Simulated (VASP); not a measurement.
A convergence study with VASP on CsI (CsCl type): one setting is varied, all else stays as given below, so the limit is that of these other settings. The cell's lengths are 1 % over those of the tabulated start and one atom is moved, so it is off equilibrium.

```yaml
crystal:
  lattice:
    - [4.61570, 0.00000, 0.00000]
    - [0.00000, 4.61570, 0.00000]
    - [0.00000, 0.00000, 4.61570]
  atoms:
    - { symbol: Cs, position: [0.00000, 0.00000, 0.00000] }
    - { symbol: I, position: [0.51313, 0.50000, 0.50000] }
```

The numbers are results of PBE GGA, VASP's PBE PAW potentials (set 64) (plane waves; VASP 6.6.1), not measurements. The tightest run used: 1000 eV cut-off, 7×7×7 Γ-centred mesh, Gaussian smearing of 0.050 eV, potentials Cs_sv I.

Unless said otherwise, spin-orbit coupling is left out, though it shifts the bands of the heavy elements here. Gaps are read on the run's mesh, which can miss a band edge.

| setting | E (eV/atom) | pressure (GPa) | largest force (eV/Å) | gap on the mesh (eV) | plane waves |
|---|---|---|---|---|---|
| ENCUT = 150 | -2.7134 | -2.03 | 0.036 | 3.788 | 437 |
| ENCUT = 200 | -2.7176 | 0.11 | 0.040 | 3.795 | 642 |
| ENCUT = 250 | -2.7193 | 0.36 | 0.040 | 3.798 | 896 |

Question: These are the cheaper rows. Estimate the results at ENCUT = 1000, and how far the last row shown lies from them.

Answer: 
```json
[
 {"quantity": "E (eV/atom)", "tightest run": "-2.7187", "last row shown is off by": "-0.0006"},
 {"quantity": "pressure (GPa)", "tightest run": "0.40", "last row shown is off by": "-0.03"},
 {"quantity": "largest force (eV/Å)", "tightest run": "0.040", "last row shown is off by": "0.000"},
 {"quantity": "gap on the mesh (eV)", "tightest run": "3.798", "last row shown is off by": "0.001"}
]
```

Left out are rungs that failed or repeat a setting and relaxations that didn't move; long series are thinned to 24 rows.

The compound is CsI in the CsCl type structure. The cell was not relaxed at this level, it is distorted from the ideal structure.
